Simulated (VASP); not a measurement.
A cell of AgCl (rock salt) near equilibrium:

```
AgCl
1.0
    0.00000     2.71963     2.71963
    2.71963     0.00000     2.71963
    2.71963     2.71963     0.00000
Ag Cl
1 1
Direct
  0.00000   0.00000   0.00000
  0.50000   0.50000   0.50000
```

These are PBEsol GGA, VASP's PBE PAW potentials (set 64) (plane waves; VASP 6.6.1) values and carry that method's errors.

```tsv
run	ΔE (meV/atom)	σxx	σyy	σzz	largest shear component, with its sign (GPa)	gap (eV)
as it is	0.0	0.18	0.18	0.18	0.00	0.72
after one change	36.2	6.90	6.90	6.90	0.00	0.75
```
Stress is in GPa, positive when the cell is compressed; gaps are those on the k-mesh, and 0.00 means metallic.

Problem. What was changed between the two runs?
(A) isotropic strain of +4.0 %
(B) uniaxial strain of +2.0 % along y
(C) isotropic strain of +1.0 %
(D) isotropic strain of -3.0 %

Solution. D, isotropic strain of -3.0 %

The compound is AgCl in the rock salt structure.
